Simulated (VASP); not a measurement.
A convergence study with VASP on Al (fcc): one setting is varied, all else stays as given below, so the limit is that of these other settings.

```
CELL_PARAMETERS angstrom
      0.00000     2.02500     2.02500
      2.02500     0.00000     2.02500
      2.02500     2.02500     0.00000
ATOMIC_POSITIONS crystal
  Al 0.00000 0.00000 0.00000
```

All values below come from LDA (Ceperley-Alder, Perdew-Zunger), VASP's LDA PAW potentials (set 64) (plane waves; VASP 6.6.1). The tightest run used: 550 eV cut-off, 25×25×25 Γ-centred mesh, first-order Methfessel-Paxton smearing of 0.10 eV, potentials Al.

| setting | E (eV/atom) | pressure (GPa) | irreducible k-points |
|---|---|---|---|
| 1×1×1 mesh | -0.6135 | -4.45 | 1 |
| 2×2×2 mesh | -4.8424 | -9.69 | 3 |
| 3×3×3 mesh | -3.5910 | -4.71 | 4 |
| 4×4×4 mesh | -3.8842 | -3.26 | 8 |
| 5×5×5 mesh | -4.1242 | -1.93 | 10 |
| 6×6×6 mesh | -4.2486 | -3.13 | 16 |
| 7×7×7 mesh | -4.2256 | -4.16 | 20 |
| 9×9×9 mesh | -4.1520 | -3.40 | 35 |
| 10×10×10 mesh | -4.1606 | -3.54 | 47 |

These are the cheaper rows. Estimate the results at 25×25×25 mesh, and how far the last row shown lies from them.

```csv
quantity,tightest run,last row shown is off by
E (eV/atom),-4.1823,0.0217
pressure (GPa),-3.75,0.20
```

The compound is Al in the fcc structure. The cell was not relaxed at this level.
